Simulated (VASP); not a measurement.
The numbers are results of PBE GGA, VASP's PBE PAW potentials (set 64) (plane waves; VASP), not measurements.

A VASP calculation is set up with these files.

POSCAR:
```
CaGa35N36
1
    4.8683178927    -8.4321738171     0.0000000000
    4.8683178927     8.4321738171     0.0000000000
    0.0000000000     0.0000000000    10.5562839806
Ga N Ca
35 36 1
Direct
  0.2220774151   0.1109203144   0.2505051803
  0.1099145042   0.2201811278   0.9998911818
  0.2220991908   0.1109435788   0.7488485184
  0.1079985212   0.2213217331   0.4994288316
  0.2169539069   0.4417668572   0.2472199563
  0.1098199128   0.5562548074   0.9999468896
  0.2215772522   0.4439273417   0.7552151293
  0.1079200922   0.5529693694   0.4992873750
  0.2221979692   0.7777791206   0.2505358842
  0.1110355412   0.8887250307   0.9996222733
  0.2221689360   0.7773052223   0.7488473939
  0.1109803091   0.8886628588   0.4994427669
  0.5548933314   0.1106846821   0.2511810025
  0.4435841744   0.2202006772   0.9998830407
  0.5554734839   0.1107786758   0.7492376460
  0.4463777546   0.2215000782   0.4995186871
  0.5575953634   0.4417564601   0.2474268241
  0.4442688849   0.5554050844   0.0002795609
  0.5553830308   0.4439624163   0.7552468223
  0.5578135836   0.7823114699   0.2474208472
  0.4436937087   0.8899712718   0.9999951193
  0.5554554795   0.7775331205   0.7551665492
  0.4465961655   0.8912142908   0.4994055766
  0.8889654217   0.1106944908   0.2510931614
  0.7777576893   0.2222043151   0.0003899231
  0.8885942424   0.1107968785   0.7491141063
  0.7774821164   0.2218760405   0.4985271466
  0.8889442887   0.4449694223   0.2511705431
  0.7794830167   0.5561651128   0.0000617184
  0.8885264389   0.4440904014   0.7491596970
  0.7775115716   0.5529304505   0.4993982648
  0.8888837389   0.7778094649   0.2505282421
  0.7796226349   0.8900197923   0.9998892191
  0.8885256073   0.7773535641   0.7489498930
  0.7776629173   0.8909122468   0.4994425711
  0.2222352498   0.1113774513   0.4388975212
  0.1096627974   0.2191057705   0.1864731284
  0.2218526614   0.1103723011   0.9369949057
  0.1111758174   0.2225201021   0.6887506202
  0.1951118137   0.4306826628   0.4294877170
  0.1096869890   0.5571648916   0.1865348893
  0.2193762357   0.4429708286   0.9434321997
  0.1110563607   0.5548779771   0.6887369301
  0.2223441060   0.7772787119   0.4389290801
  0.1110365267   0.8887947471   0.1882278150
  0.2219605122   0.7779675824   0.9369877386
  0.1109545947   0.8885658503   0.6875975604
  0.5548586288   0.1105869039   0.4388584074
  0.4426784192   0.2191750963   0.1865474606
  0.5562153515   0.1113498905   0.9373764376
  0.4446070778   0.2225059517   0.6889076246
  0.5678634292   0.4311417934   0.4298100276
  0.4441109463   0.5552802985   0.1909007984
  0.5567307135   0.4429961861   0.9434082438
  0.4440877079   0.5551746770   0.7122076416
  0.5680798807   0.8029525976   0.4298384604
  0.4428537280   0.8899916444   0.1866257384
  0.5568069839   0.7803022880   0.9433336759
  0.4446503518   0.8882818014   0.6888271980
  0.8885963222   0.1103340320   0.4387924406
  0.7776906611   0.2222034726   0.1888420431
  0.8885191064   0.1113893851   0.9372308800
  0.7776044218   0.2219618216   0.6873375178
  0.8885048260   0.4445719016   0.4388461464
  0.7803028893   0.5571158589   0.1866628876
  0.8884383044   0.4437087744   0.9373154149
  0.7768968592   0.5549926995   0.6888063983
  0.8881710741   0.7772102272   0.4389175529
  0.7804769813   0.8900216690   0.1865511979
  0.8893577507   0.7779349099   0.9370840877
  0.7770090680   0.8882766975   0.6887822575
  0.4432266567   0.5547737757   0.4968158129
```

File KPOINTS:
```
kpoints
0
gamma
1 1 1
```

### INCAR
```
SYSTEM = CaGa35N36
PREC = Normal; ENCUT = 400; LREAL = Auto
LASPH = .TRUE.; ISYM = 0; NELECT = 297.0
EDIFF = 1E-6; NELM = 100; NELMIN = 4
ALGO = Fast; LMAXMIX = 4
ISMEAR = 0; SIGMA = 0.05
GGA = PE
ISPIN = 2; MAGMOM = 72*0.0139; NUPDOWN = 1
LWAVE = .TRUE.; LCHARG = .FALSE.; LORBIT = 11
LHYPERFINE = .TRUE.
```

POTCAR, in this order: Ga N Ca_sv (PBE.64 set). Program: vasp_gam. Read from the step before: WAVECAR.

Output of the run:

OSZICAR:
```
       N       E                     dE             d eps       ncg     rms          rms(c)
DAV:   1    -0.423506343485E+03   -0.42351E+03   -0.38247E-05  1056   0.180E-02    0.917E-03
RMM:   2    -0.423506339947E+03    0.35372E-05   -0.16262E-05   777   0.576E-03    0.171E-03
RMM:   3    -0.423506340251E+03   -0.30317E-06   -0.61219E-06   772   0.359E-03    0.192E-03
RMM:   4    -0.423506340154E+03    0.96879E-07   -0.51381E-07   502   0.144E-03
   1 F= -.42350634E+03 E0= -.42350634E+03  d E =-.299346E-12  mag=     1.0000
```

File OUTCAR:
```
------------------------ aborting loop because EDIFF is reached ----------------------------------------
  FORCE on cell =-STRESS in cart. coord.  units (eV):
  Direction    XX          YY          ZZ          XY          YZ          ZX
  --------------------------------------------------------------------------------------
  Total       25.3121879     25.5736251     15.3237826     -0.0203602     -0.0361791     -0.0101787
  in kB       46.7929826     47.2762844     28.3280725     -0.0376385     -0.0668819     -0.0188166
  external PRESSURE =      40.7991132 kB  Pullay stress =       0.0000000 kB
  volume of cell :      866.68
      direct lattice vectors                 reciprocal lattice vectors
     4.868317893 -8.432173817  0.000000000     0.102704879 -0.059296690  0.000000000
     4.868317893  8.432173817  0.000000000     0.102704879  0.059296690  0.000000000
     0.000000000  0.000000000 10.556283981     0.000000000  0.000000000  0.094730305
 POSITION                                       TOTAL-FORCE (eV/Angst)
 -----------------------------------------------------------------------------------
      1.62114     -0.93730      2.64440        -0.007635      0.000022      0.001661
      1.60701      0.92979     10.55514        -0.014063      0.000447     -0.005859
      1.62136     -0.93728      7.90506         0.005432      0.006250     -0.000789
      1.60324      0.95556      5.27211         0.001355     -0.005625     -0.006004
      3.20686      1.89566      2.60972        -0.001737     -0.004935      0.010965
      3.24266      3.76442     10.55572        -0.003716      0.001297     -0.006734
      3.23989      1.87489      7.97227         0.003120     -0.002831     -0.001023
      3.21742      3.75273      5.27062         0.011527     -0.013601      0.002920
      4.86821      4.68476      2.64473        -0.006196      0.007446     -0.003587
      4.86715      6.55761     10.55230         0.002916      0.001707     -0.003753
      4.86576      4.68101      7.90505        -0.000567     -0.000001     -0.001460
      4.86658      6.55755      5.27226        -0.010617      0.007610      0.009020
      3.24025     -3.74564      2.65154         0.004876     -0.000440      0.002231
      3.23152     -1.88361     10.55505        -0.007876     -0.011543     -0.000415
      3.24353     -3.74974      7.90917        -0.001848     -0.003072     -0.003662
      3.25144     -1.89621      5.27306         0.002190      0.006515      0.000079
      4.86516     -0.97677      2.61191         0.004794     -0.008420      0.005883
      4.86673      0.93712      0.00295         0.017591      0.011341      0.002224
      4.86513     -0.93952      7.97260         0.001300      0.012775     -0.010591
      6.52415      1.89301      2.61184         0.004816     -0.000627      0.005124
      6.49271      3.76309     10.55623        -0.000433     -0.000827     -0.007230
      6.48941      1.87260      7.97175        -0.003575     -0.000450      0.001890
      6.51289      3.74910      5.27187        -0.004015     -0.006207     -0.001286
      4.86666     -6.56252      2.65061         0.003366     -0.001218      0.005039
      4.86813     -4.68452      0.00412        -0.002552     -0.005333      0.004095
      4.86535     -6.55852      7.90786         0.000893     -0.001218      0.002260
      4.86519     -4.68497      5.26259         0.012968     -0.009385     -0.004872
      6.49392     -3.74367      2.65143        -0.001035      0.001092     -0.000592
      6.50236     -1.88306      0.00065         0.000316     -0.004109     -0.003861
      6.48760     -3.74756      7.90834        -0.001662     -0.005929      0.002553
      6.47701     -1.89371      5.27179         0.002903      0.018663      0.005172
      8.11399     -0.93660      2.64465        -0.003966     -0.001817      0.000276
      8.12835      0.93089     10.55511        -0.000257     -0.000090     -0.003851
      8.11003     -0.93742      7.90613        -0.000618      0.004020     -0.010306
      8.12315      0.95494      5.27226         0.002830     -0.000142     -0.006326
      1.62413     -0.93477      4.63313        -0.002825     -0.003966      0.001159
      1.60055      0.92284      1.96846        -0.000304      0.002019      0.000679
      1.61738     -0.94002      9.89118         0.002162      0.003514     -0.002351
      1.62454      0.93887      7.27065        -0.013957     -0.007353      0.005024
      3.04657      1.98637      4.53379         0.012719      0.003616      0.002564
      3.24645      3.77321      1.96912        -0.001864      0.001747      0.001375
      3.22452      1.88539      9.95914         0.000190     -0.000128     -0.004125
      3.24198      3.74238      7.27050         0.000424      0.010470     -0.001091
      4.86648      4.67931      4.63346        -0.001248      0.003236     -0.004058
      4.86750      6.55819      1.98699        -0.000898     -0.004155     -0.004775
      4.86797      4.68835      9.89111        -0.001988      0.001825      0.004712
      4.86598      6.55695      7.25848         0.000459      0.000460      0.008680
      3.23960     -3.74618      4.63271         0.002739      0.000520     -0.008774
      3.22211     -1.88462      1.96925        -0.004521      0.000248     -0.004853
      3.24992     -3.75118      9.89521        -0.001043      0.004794     -0.001793
      3.24772     -1.87280      7.27230        -0.011416     -0.009039     -0.005101
      4.86348     -1.15286      4.53720         0.003549     -0.006585      0.002699
      4.86535      0.93740      2.01520         0.001139      0.004171      0.005573
      4.86699     -0.95903      9.95889        -0.000759      0.001028      0.003096
      4.86473      0.93670      7.51827        -0.009014     -0.008919      0.014931
      6.67462      1.98049      4.53750         0.006931      0.016700     -0.004823
      6.48871      3.77034      1.97007        -0.005962      0.005676     -0.004272
      6.50947      1.88455      9.95810         0.000290     -0.002797      0.008851
      6.48914      3.74078      7.27146         0.002053      0.012118     -0.004665
      4.86311     -6.56244      4.63202         0.002910      0.005370     -0.002579
      4.86780     -4.68396      1.99347        -0.002008      0.001467      0.004836
      4.86787     -6.55289      9.89368        -0.003235      0.002989      0.006420
      4.86621     -4.68527      7.25573        -0.003546      0.002791     -0.000005
      6.48984     -3.74332      4.63258         0.000307     -0.008612     -0.009763
      6.51098     -1.88195      1.97047         0.004695     -0.007940     -0.002474
      6.48532     -3.75004      9.89457        -0.001618      0.007025      0.002228
      6.48406     -1.87113      7.27124        -0.002194     -0.008686      0.001456
      8.10761     -0.93564      4.63334         0.004822     -0.000703     -0.000681
      8.13252      0.92370      1.96929        -0.001246     -0.000362     -0.006397
      8.11691     -0.93954      9.89213        -0.002992     -0.000577     -0.000597
      8.10714      0.93823      7.27098         0.004019     -0.000820      0.007772
      4.85858      0.94058      5.24453         0.012406     -0.012509      0.011927
 -----------------------------------------------------------------------------------
    total drift:                               -0.086451     -0.040830     -0.209865
  FREE ENERGIE OF THE ION-ELECTRON SYSTEM (eV)
  ---------------------------------------------------
  free  energy   TOTEN  =      -423.5063401536 eV

  energy  without entropy=     -423.5063401536  energy(sigma->0) =     -423.50634015

 total charge

# of ion       s       p       d       tot
------------------------------------------
    1        1.000   1.359   0.362   2.720
    2        1.002   1.378   0.371   2.751
    3        1.000   1.360   0.363   2.723
    4        1.008   1.407   0.383   2.798
    5        1.000   1.377   0.375   2.752
    6        1.002   1.377   0.370   2.750
    7        1.001   1.381   0.374   2.757
    8        1.007   1.406   0.383   2.796
    9        1.000   1.358   0.361   2.720
   10        1.000   1.354   0.360   2.714
   11        1.000   1.360   0.363   2.722
   12        1.000   1.354   0.361   2.715
...
```
(Selected blocks of OUTCAR.)

File OUTCAR:
```
 val. band max:        4.3025421168   @ k =   0.0000   0.0000   0.0000

 cond. band min:       4.3508472385   @ k =   0.0000   0.0000   0.0000


 Fermi energy:         4.5726771969

 spin component 1

 k-point     1 :       0.0000    0.0000    0.0000
  band No.  band energies     occupation
      1     -34.5990      1.00000
      2     -15.9596      1.00000
      3     -15.9589      1.00000
      4     -15.9209      1.00000
      5     -12.8582      1.00000
      6     -11.9868      1.00000
      7     -11.9711      1.00000
      8     -11.6361      1.00000
      9     -11.6282      1.00000
     10     -11.6277      1.00000
     11     -11.5522      1.00000
     12     -11.5516      1.00000
     13     -11.3837      1.00000
     14     -10.9673      1.00000
     15     -10.9571      1.00000
     16     -10.9541      1.00000
     17     -10.9530      1.00000
     18     -10.9437      1.00000
     19     -10.9435      1.00000
     20     -10.9198      1.00000
     21     -10.9196      1.00000
     22     -10.7867      1.00000
     23     -10.7850      1.00000
     24     -10.7553      1.00000
     25     -10.6484      1.00000
     26     -10.4171      1.00000
     27     -10.2490      1.00000
     28     -10.2488      1.00000
     29     -10.2121      1.00000
     30     -10.1700      1.00000
     31     -10.1564      1.00000
     32     -10.0894      1.00000
     33     -10.0870      1.00000
     34     -10.0859      1.00000
     35     -10.0720      1.00000
     36     -10.0711      1.00000
     37      -9.7790      1.00000
     38      -9.6176      1.00000
     39      -9.6143      1.00000
     40      -9.5908      1.00000
     41      -4.0332      1.00000
     42      -3.3575      1.00000
     43      -3.3038      1.00000
     44      -3.3032      1.00000
     45      -3.2501      1.00000
     46      -3.1410      1.00000
     47      -3.1365      1.00000
     48      -3.1363      1.00000
     49      -3.1132      1.00000
...
```

At this cut-off the stress carries a Pulay error, which pulls relaxed volumes low. The cell is charged, with a uniform compensating background, so its total energy and pressure can't be compared with a neutral cell's without corrections.  The supercell is sampled at Γ alone, which is coarse: total energies, pressure and levels can be off, energies of defects by several tenths of an eV.

The cell is a supercell with a defect, built from GaN (wurtzite): Ca_Ga, charge -2. Ca on a Ga site is a single acceptor, filled at charge -1. The further electron here sits in the conduction band of GaN, spread over the whole cell, so this is no localised charge state of the defect. The printed "val. band max" is that electron's level, and its distance to "cond. band min" is not the band gap.
